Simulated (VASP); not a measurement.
All values below come from TPSS meta-GGA, VASP's PBE PAW potentials (set 64) (plane waves; VASP 6.6.1).

Input for VASP

KPOINTS_OPT:
```
k-points along high-symmetry lines
10
Line-mode
Reciprocal
  0.000000   0.000000   0.000000 ! GAMMA
  0.500000   0.000000   0.500000 ! X

  0.500000   0.000000   0.500000 ! X
  0.625000   0.250000   0.625000 ! U

  0.375000   0.375000   0.750000 ! K
  0.000000   0.000000   0.000000 ! GAMMA

  0.000000   0.000000   0.000000 ! GAMMA
  0.500000   0.500000   0.500000 ! L

  0.500000   0.500000   0.500000 ! L
  0.500000   0.250000   0.750000 ! W

  0.500000   0.250000   0.750000 ! W
  0.500000   0.000000   0.500000 ! X
```

**POSCAR**
```
Yb
1
    0.0000000000     2.6891891915     2.6891891915
    2.6891891915     0.0000000000     2.6891891915
    2.6891891915     2.6891891915     0.0000000000
Yb
1
Direct
  0.0000000000   0.0000000000   0.0000000000
```

INCAR:
```
ENCUT = 520   ! plane-wave cut-off (eV)
LREAL = .False.
NELM = 100   ! most electronic steps
LWAVE = .False.
METAGGA = TPSS
LASPH = .True.   ! aspherical one-centre terms
ISMEAR = -5
LCHARG = .False.
ISIF = 2
LMAXMIX = 6   ! l cut-off of mixed one-centre charges
NEDOS = 601
ALGO = Normal   ! blocked Davidson
EDIFF = 1E-7   ! SCF stop (eV)
LORBIT = 11   ! lm-projected
SYSTEM = Yb
LMIXTAU = .True.
PREC = Accurate
```

**KPOINTS**
```
K-points
0
Gamma
  10 10 10
0 0 0
```

POTCAR, in this order: Yb_2 (PBE.64 set). Program: vasp_std.

The 4f electrons are frozen in the core of the lanthanide potential, so the 4f levels are missing from the bands. Yb is divalent here, with a full 4f shell that carries no moment.

Question: Predict the energy per atom (σ→0), band gap (over mesh and band path).

Answer: 
```yaml
energy per atom (σ→0): -3.495 eV/atom
band gap (over mesh and band path): none (metal, semimetal or under 0.01 eV)
```

File OSZICAR:
```
...
DAV:  23    -0.349530505422E+01   -0.42898E-05   -0.72032E-07   952   0.639E-03    0.216E-04
DAV:  24    -0.349530472475E+01    0.32947E-06   -0.42700E-08   496   0.201E-03    0.101E-04
DAV:  25    -0.349530454683E+01    0.17792E-06   -0.48272E-09   392   0.799E-04    0.455E-04
DAV:  26    -0.349530488453E+01   -0.33770E-06   -0.49592E-09   376   0.672E-04    0.123E-04
DAV:  27    -0.349530486141E+01    0.23118E-07   -0.25033E-10   376   0.194E-04
   1 F= -.34953049E+01 E0= -.34953049E+01  d E =0.000000E+00
       N       E                     dE             ncg
       N       E                     dE             ncg
```

The compound is Yb in the fcc structure. It was relaxed first, which changed the volume by -5 %.
